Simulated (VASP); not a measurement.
Write the native input for VASP 6.6.1 that does the following.

```
Task                   : single point
Functional             : LDA
Potentials or basis    : VASP PAW LDA potentials, release 64 (Pb_d, Sc_sv)
Cutoff                 : 520 eV
k mesh                 : 5 × 5 × 5
Occupations            : fermi-dirac, width 0.1 eV
Spin                   : no spin polarisation
Dipole correction      : no
Further INCAR settings : ALGO = Normal; EDIFF = 1e-06; NBANDS = 20
```

The structure of ScPb lies in POSCAR:

```
ScPb
1.0
    3.5240310100      0.0137817800      0.0197188800
    0.0137817800      3.8265919600      0.0434164400
    0.0197188800      0.0434164400      3.6231010700
Pb Sc
1 1
Direct
    0.0725350000      0.8983830000      0.0418890000
    0.5024890000      0.4326470000      0.5112830000
```

The cell was built by a generator and needn't be a form met in nature.

These files were run (other wordings do the same):

INCAR

```
  PREC = Accurate
  ENCUT = 520
  EDIFF = 1E-6
  ISMEAR = -1
  SIGMA = 0.1
  LREAL = F
  LASPH = T
  NELM = 100
  ALGO = Normal
  ISIF = 2
  LWAVE = F
  LCHARG = F
  GGA = CA
  NBANDS = 20
```

KPOINTS

```
Automatic mesh
0
Gamma
  5 5 5
```

Potentials or basis: VASP PAW LDA potentials, release 64 (Pb_d, Sc_sv).

Run with:

```sh
$ cat potpaw_LDA.64/Pb_d/POTCAR potpaw_LDA.64/Sc_sv/POTCAR > POTCAR
$ mpirun -np 1 vasp_std > vasp.out
```

It gave:

```json
{"Pressure": "-2.1 GPa", "Largest force": "0.796 eV/Å", "Band gap on the k mesh": "none (metal or under the smearing width)"}
```

Run time: 41 s on 1 thread of AMD EPYC 7R13 Processor (Zen 3), on a shared host, peak memory 0.15 GiB.
